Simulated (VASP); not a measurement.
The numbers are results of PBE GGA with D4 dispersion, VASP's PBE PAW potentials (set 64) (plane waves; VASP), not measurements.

The input files of a VASP run:

INCAR:
```
SIGMA = 0.05   ! width (eV)
LREAL = .FALSE.
LORBIT = 11   ! lm-projected
GGA = PE   ! PBE
ENCUT = 520
LCHARG = .FALSE.
LWAVE = .FALSE.
LASPH = .TRUE.   ! aspherical one-centre terms
NELM = 100
IVDW = 13   ! D4
ISMEAR = 0   ! Gaussian
PREC = Accurate
EDIFF = 1E-7   ! SCF stop (eV)
ALGO = Normal
ICHARG = 11
SYSTEM = Be
```

POSCAR:
```
Be
3.5377670
  0.3183352067  -0.5513727049   0.0000000000
  0.3183352067   0.5513727049   0.0000000000
  0.0000000000   0.0000000000   0.9999998822
Be
2
Direct
  0.3333330000   0.6666670000   0.2500000000
  0.6666670000   0.3333330000   0.7500000000
```

KPOINTS:
```
k-points along high-symmetry lines
10
Line-mode
Reciprocal
  0.000000   0.000000   0.000000 ! GAMMA
  0.000000   0.500000   0.000000 ! M

  0.000000   0.500000   0.000000 ! M
 -0.333333   0.666667   0.000000 ! K

 -0.333333   0.666667   0.000000 ! K
  0.000000   0.000000   0.000000 ! GAMMA

  0.000000   0.000000   0.000000 ! GAMMA
  0.000000   0.000000   0.500000 ! A

  0.000000   0.000000   0.500000 ! A
  0.000000   0.500000   0.500000 ! L

  0.000000   0.500000   0.500000 ! L
 -0.333333   0.666667   0.500000 ! H

 -0.333333   0.666667   0.500000 ! H
  0.000000   0.000000   0.500000 ! A

  0.000000   0.500000   0.500000 ! L
  0.000000   0.500000   0.000000 ! M

 -0.333333   0.666667   0.500000 ! H
 -0.333333   0.666667   0.000000 ! K
```

POTCAR, in this order: Be (PBE.64 set). Program: vasp_std. Read from the step before: CHGCAR.

Output

### OSZICAR
```
       N       E                     dE             d eps       ncg     rms          rms(c)
DAV:   1    -0.153394027788E+01   -0.15339E+01   -0.17884E+03  1080   0.535E+02
DAV:   2    -0.666988296824E+01   -0.51359E+01   -0.47584E+01  1716   0.630E+01
DAV:   3    -0.670069447035E+01   -0.30812E-01   -0.29974E-01  1326   0.451E+00
DAV:   4    -0.670072808376E+01   -0.33613E-04   -0.33613E-04  1584   0.141E-01
DAV:   5    -0.670072818647E+01   -0.10270E-06   -0.10266E-06  1332   0.348E-03
DAV:   6    -0.670072818767E+01   -0.12084E-08   -0.67674E-09  1512   0.212E-04
   1 F= -.69315577E+01 E0= -.69301016E+01  d E =-.291203E-02
```

OUTCAR:
```
 val. band max:        6.1448514323   @ k =  -0.3333   0.6667   0.0000

 cond. band min:       6.3715473705   @ k =   0.0000   0.3889   0.0000



 k-point     1 :       0.0000    0.0000    0.0000
  band No.  band energies     occupation
      1      -4.2793      2.00000
      2       2.6878      2.00000
      3       8.3801      0.00000
      4      23.3286      0.00000
      5      23.3286      0.00000
      6      26.2240      0.00000

 k-point     2 :       0.0000    0.0556    0.0000
  band No.  band energies     occupation
      1      -4.1902      2.00000
      2       2.8053      2.00000
      3       8.4050      0.00000
      4      22.5798      0.00000
      5      22.7603      0.00000
      6      26.2382      0.00000

 k-point     3 :       0.0000    0.1111    0.0000
  band No.  band energies     occupation
      1      -3.9225      2.00000
      2       3.1574      2.00000
      3       8.4735      0.00000
      4      20.7610      0.00000
      5      21.6262      0.00000
      6      26.1991      0.00000

 k-point     4 :       0.0000    0.1667    0.0000
  band No.  band energies     occupation
      1      -3.4760      2.00000
      2       3.7430      2.00000
      3       8.5601      0.00000
      4      18.5332      0.00000
      5      20.4269      0.00000
      6      25.9181      0.00000

 k-point     5 :       0.0000    0.2222    0.0000
  band No.  band energies     occupation
      1      -2.8507      2.00000
      2       4.5597      2.00000
      3       8.5907      0.00000
      4      16.3521      0.00000
      5      19.3264      0.00000
      6      24.4404      0.00000

 k-point     6 :       0.0000    0.2778    0.0000
  band No.  band energies     occupation
      1      -2.0479      2.00000
      2       5.6031      2.00000
      3       8.3817      0.00000
      4      14.5893      0.00000
      5      18.3873      0.00000
      6      22.0315      0.00000

...
```

The density is held fixed in this step, so its total energy and stress have no physical meaning.

The compound is Be in the hcp structure. It was relaxed first. It is a metal: the "val. band max" and "cond. band min" lines give only the highest state counted as filled and the lowest counted as empty among the sampled k-points, and the space between them is no band gap. The occupations follow a Fermi level set from the k-points of the path alone, which can differ from the crystal's; that one has to come from the self-consistent run on a regular mesh.
